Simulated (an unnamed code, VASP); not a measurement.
# Zr (Zr(0001), 6 layers): VASP beside the unnamed code, part 2 of 2

Wanted: the spread between two codes on one cell, functional and k mesh. Of the first pair: The structure shown is the start of the unnamed-code relaxation below; VASP solves that cell, so the two are compared at the walk's first step.

VASP 6.6.1 and the unnamed code.

So far: The structure; the unnamed code: relaxation, PBE; VASP: single point, PBE, start cell, pair 1.

### 3. VASP: single point, PBE, start cell, pair 1 (continued)

Level of this step: PBE; plane waves and PAW (Zr_sv) (VASP).

Numbers of over 12 decimals in the logs are rounded to 6 here.

From OUTCAR (step 3):

```text
ion  position               nearest neighbor table
   1  0.667  0.667  0.277-   2 3.18   2 3.18   2 3.18
   2  0.000  1.000  0.366-   1 3.18   3 3.18   1 3.18   3 3.18   1 3.18   3 3.18
   3  0.667  0.667  0.455-   4 3.18   4 3.18   4 3.18   2 3.18   2 3.18   2 3.18
   4  0.000  1.000  0.545-   3 3.18   3 3.18   3 3.18   5 3.18   5 3.18   5 3.18
   5  0.667  0.667  0.634-   6 3.18   4 3.18   6 3.18   4 3.18   6 3.18   4 3.18
   6  0.000  1.000  0.723-   5 3.18   5 3.18   5 3.18

  LATTYP: Found a hexagonal cell.
 ALAT       =     3.2300000000
 C/A-ratio  =     8.9360603716

 Subroutine GETGRP returns: Found 12 space group operations
 (whereof  6 operations were pure point group operations)

The static configuration has the point symmetry C_3v.
 The point group associated with its full space group is D_3d.

 Found     19 irreducible k-points:

   k-points           NKPTS =     19   k-points in BZ     NKDIM =     19   number of bands    NBANDS=     44

   dimension x,y,z NGX =    24 NGY =   24 NGZ =  192
   dimension x,y,z NGXF=    48 NGYF=   48 NGZF=  384

   ENCUT  =  400.0 eV  29.40 Ry    5.42 a.u.   5.27  5.27 47.07*2*pi/ulx,y,z

   NELECT =      72.0000    total number of electrons

 k-points in reciprocal lattice and weights: Automatic mesh
   0.00000000  0.00000000  0.00000000       0.007
   0.08333333 -0.00000000  0.00000000       0.042
   0.16666667 -0.00000000  0.00000000       0.042
   0.25000000 -0.00000000  0.00000000       0.042
   0.33333333  0.00000000  0.00000000       0.042
   0.41666667  0.00000000  0.00000000       0.042
   0.50000000 -0.00000000  0.00000000       0.021
   0.16666667  0.08333333  0.00000000       0.042
   0.25000000  0.08333333  0.00000000       0.083
[...]
-0.41666667  0.25000000  0.00000000       0.083
  -0.33333333  0.33333333  0.00000000       0.014

 dipolmoment           0.000000      0.000000     -0.000000 electrons x Angstroem

 average (electrostatic) potential at core
       1 -80.9398       2 -80.5758       3 -80.5909       4 -80.5909       5 -80.5758
       6 -80.9398

 E-fermi :   2.9643

 k-point     1 :       0.0000    0.0000    0.0000
  band No.  band energies     occupation
    ...
     28      -0.6224      2.00000
     29      -0.1789      2.00000
     30      -0.0359      2.00000
     31       2.8463      1.53009
     32       2.9332      1.15450
     33       3.2103      0.15743
     34       3.4676      0.01295
     35       3.6396      0.00233
     36       3.7390      0.00086
     37       3.7390      0.00086
    ...

 k-point     2 :       0.0833   -0.0000    0.0000
  band No.  band energies     occupation
    ...
     29       0.0108      2.00000
     30       0.1470      2.00000
     31       2.7603      1.76979
     32       2.8517      1.51040
     33       3.0552      0.57435
     34       3.2393      0.12014
     35       3.4435      0.01645
     36       3.4989      0.00949
     37       3.5607      0.00512
     38       3.6077      0.00321
    ...

 k-point     3 :       0.1667   -0.0000    0.0000
  band No.  band energies     occupation
    ...
     31       2.3787      1.99429
     32       2.4297      1.99051
     33       2.7526      1.78515
     34       2.8610      1.47516
     35       2.8889      1.36028
     36       3.1106      0.37601
     37       3.1154      0.36150
     38       3.3360      0.04747
     39       3.6052      0.00329
     40       3.7179      0.00107
    ...

  Total       -2.1068182     -2.1068182     -1.4289920      0.0000000     -0.0000000      0.0000000
  in kB      -12.9435484    -12.9435484     -8.7792232      0.0000000     -0.0000000      0.0000000
  external PRESSURE =     -11.5554400 kB  Pullay stress =       0.0000000 kB

  energy-cutoff  :      400.00
  volume of cell :      260.79
      direct lattice vectors                 reciprocal lattice vectors
     3.230000000  0.000000000  0.000000000     0.309597523 -0.178746213  0.000000000
     1.615000000  2.797262054  0.000000000     0.000000000  0.357492427  0.000000000
     0.000000000  0.000000000 28.863475000     0.000000000  0.000000000  0.034645863

 POSITION                                       TOTAL-FORCE (eV/Angst)
 -----------------------------------------------------------------------------------
      3.23000      1.86484      8.00000        -0.000000      0.000000      0.418652
      1.61500      2.79726     10.57269        -0.000000      0.000000     -0.540355
      3.23000      1.86484     13.14539        -0.000000      0.000000     -0.007717
      1.61500      2.79726     15.71808         0.000000      0.000000      0.007717
      3.23000      1.86484     18.29078         0.000000     -0.000000      0.540355
      1.61500      2.79726     20.86348         0.000000      0.000000     -0.418652
 -----------------------------------------------------------------------------------
    total drift:                               -0.003186      0.001839      0.000088

  FREE ENERGIE OF THE ION-ELECTRON SYSTEM (eV)
  ---------------------------------------------------
  free  energy   TOTEN  =       -49.3768650217 eV

  energy  without entropy=      -49.0799780704  energy(sigma->0) =      -49.22842155

 vacuum level on the upper side and lower side of the slab         7.160         7.160

 total charge
# of ion       s       p       d       tot
------------------------------------------
    1        2.237   5.931   1.611   9.779
    2        2.231   5.961   1.621   9.813
    3        2.234   5.958   1.636   9.828
    4        2.234   5.958   1.636   9.828
    5        2.231   5.961   1.621   9.813
    6        2.237   5.931   1.611   9.779
--------------------------------------------------
tot         13.403  35.701   9.736  58.839

[... 3 further parts left out ...]
```

### 4. Comparison

Known differences besides the potentials themselves: the cutoff is 420 eV in the unnamed code and 400 eV in VASP. Total energies have different zeros and are not compared.

Forces (eV/Å; atoms numbered as in POSCAR):

| atom | unnamed code x, y, z | VASP x, y, z |
| --- | --- | --- |
| Zr1 | 0.000, 0.000, 0.422 | 0.000, 0.000, 0.419 |
| Zr2 | 0.000, 0.000, -0.539 | 0.000, 0.000, -0.540 |
| Zr3 | 0.000, 0.000, -0.008 | 0.000, 0.000, -0.008 |
| Zr4 | 0.000, 0.000, 0.008 | 0.000, 0.000, 0.008 |
| Zr5 | 0.000, 0.000, 0.539 | 0.000, 0.000, 0.540 |
| Zr6 | 0.000, 0.000, -0.422 | 0.000, 0.000, -0.419 |

The forces differ by 1.1 meV/Å r.m.s., which is 0.5 % of the r.m.s. force of 0.228 eV/Å (both taken over all components). Where the cell holds vacuum, a pressure given here is an average over it and none of the material.

### 5. The unnamed code: relaxation, PBE

This run makes the geometry at which the two programs are then compared.

The structure compared here is the end of the unnamed-code relaxation.

This is the run of step 2 again, met here at its other cell.

### 6. VASP: single point, PBE, relaxed atoms in a fixed cell, pair 2

The same cell, functional, mesh and smearing now go to VASP, with its own data sets.

Contents of INCAR:

```
SYSTEM = Zr
PREC = Accurate
ENCUT = 400
EDIFF = 1E-06
NELM = 120
ISMEAR = -1
SIGMA = 0.1
LREAL = .FALSE.
ALGO = Normal
GGA = PE
NBANDS = 44
LASPH = .TRUE.
LORBIT = 11
LWAVE = .FALSE.
LCHARG = .FALSE.
ISIF = 2
LDIPOL = .TRUE.
IDIPOL = 3
DIPOL = 0.5 0.5 0.5
LVHAR = .TRUE.
GGA_COMPAT = .FALSE.
NELMDL = -8
KPAR = 2
```

Contents of POSCAR:

```
Zr
1.0
    3.2300000000      0.0000000000      0.0000000000
    1.6150000000      2.7972620542      0.0000000000
    0.0000000000      0.0000000000     28.8634750000
Zr
6
Direct
    0.6666666666      0.6666666666      0.2796288643
    1.0000000000      1.0000000000      0.3640414898
    0.6666666666      0.6666666666      0.4554333736
    1.0000000000      1.0000000000      0.5445666120
    0.6666666666      0.6666666666      0.6359584958
    1.0000000000      1.0000000000      0.7203711213
```

Contents of KPOINTS:

```
Automatic mesh
0
Gamma
12 12 1
0 0 0
```

The projector-augmented-wave data sets are Zr_sv (PBE family, release 64).

Started as:

```sh
> mpirun -np 2 vasp_std
```

The log of the run:

```text
[... set-up lines as in an earlier step ...]
 entering main loop
       N       E                     dE             d eps       ncg     rms          rms(c)
DAV:   1     0.636270849966E+03    0.63627E+03   -0.34857E+04  2072   0.125E+03
DAV:   2     0.144308753197E+02   -0.62184E+03   -0.61079E+03  1936   0.407E+02
DAV:   3    -0.444940786640E+02   -0.58925E+02   -0.57713E+02  2720   0.789E+01
DAV:   4    -0.526363393731E+02   -0.81423E+01   -0.80728E+01  2784   0.297E+01
[...]
DAV:  43    -0.494473022485E+02   -0.23011E-05   -0.39095E-07  1060   0.315E-03    0.109E-02
DAV:  44    -0.494473035104E+02   -0.12619E-05   -0.13556E-06  1064   0.585E-03    0.628E-03
DAV:  45    -0.494473041109E+02   -0.60060E-06   -0.17518E-07  1004   0.193E-03
   1 F= -.49447304E+02 E0= -.49313564E+02  d E =-.267480E+00
```

Parts of OUTCAR (step 6):

```text
  Total       -1.2586041     -1.2586041     -0.0637122     -0.0000000      0.0000000     -0.0000000
  in kB       -7.7324198     -7.7324198     -0.3914252     -0.0000000      0.0000000     -0.0000000
  external PRESSURE =      -5.2854216 kB  Pullay stress =       0.0000000 kB

 POSITION                                       TOTAL-FORCE (eV/Angst)
 -----------------------------------------------------------------------------------
      3.23000      1.86484      8.07106        -0.000000     -0.000000     -0.006536
      0.00000      0.00000     10.50750        -0.000000     -0.000000      0.001505
      3.23000      1.86484     13.14539         0.000000     -0.000000     -0.050050
      0.00000      0.00000     15.71808        -0.000000      0.000000      0.050050
      3.23000      1.86484     18.35597         0.000000     -0.000000     -0.001505
      0.00000      0.00000     20.79241         0.000000      0.000000      0.006536
 -----------------------------------------------------------------------------------
    total drift:                                0.000002      0.000001      0.003590

  FREE ENERGIE OF THE ION-ELECTRON SYSTEM (eV)
  ---------------------------------------------------
  free  energy   TOTEN  =       -49.4473041109 eV

  energy  without entropy=      -49.1798244925  energy(sigma->0) =      -49.31356430

[... 2 parts as in an earlier step ...]

[... 1 further part left out ...]
[key lines of the parts left out:]
E-fermi :   2.9684
```

### 7. Differences

Compared:

| quantity | unnamed code | VASP | difference |
| --- | --- | --- | --- |
| work function, lower of the two faces (eV) | 4.17 | 4.17 | 0.00 |
| work function, higher of the two faces (eV) | 4.17 | 4.17 | 0.00 |

The largest component of a force difference here is 5 meV/Å. Where the cell holds vacuum, a pressure given here is an average over it and none of the material.

### 8. Outcome

```yaml
r_m_s_force_difference_single_point_pbe_start_cell_pair_1: 0.49 % of the r.m.s. force
difference_in_work_function_lower_of_the_two_faces_single_point_pbe_relaxed_atoms_in_a_fixed_cell_pair_2: -4.7e-4 eV
```

**Reading.** The r.m.s. force difference is 0.49 % of the r.m.s. force (single point, PBE, start cell, pair 1), within the 3 % picked in this series as the mark of a large difference. How closely two codes agree says nothing of how well the functional describes the real material.

[Lines on the potential files, build, host, timing and source positions are cut from VASP's logs without a mark.]

[Logs are printed without paths, hosts, clocks, repeated set-up lines and the standing remarks that a program may print on its own settings, such as how far it seeks lower states.]

[Hosts, paths, dates, database ids (printed as entryN), source tags and the programs' standing remarks are cut or masked in the printed files.]

[VASP runs that did not converge can be left out without a line of their own.]
